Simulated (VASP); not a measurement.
Level of theory: RPBE GGA, VASP's PBE PAW potentials (set 64) (plane waves; VASP). For the first row: Numerical set-up: 520 eV cut-off, 7×7×7 Γ-centred mesh, Gaussian smearing of 0.050 eV, potentials Mg Te.

```
system              energy (eV/atom)
------------------  ----------------
MgTe (zinc blende)           -2.9779
Mg atom                      -0.0029
Te atom                      -0.8014
```

Atoms are spin-polarised in a large box without symmetry, with the spin fixed by Hund's rule, and may not be in the lowest state of each functional; no zero-point energy is added.  Spin-orbit coupling is left out, which shifts such energies by up to tenths of an eV for the heavy elements here.

**Question.** What is the cohesive energy per atom of MgTe?

**Answer.** The references average (1×(-0.0029) + 1×(-0.8014))/2 = -0.4022 eV, so the cohesive energy is -0.4022 − (-2.9779) = 2.576 eV/atom.
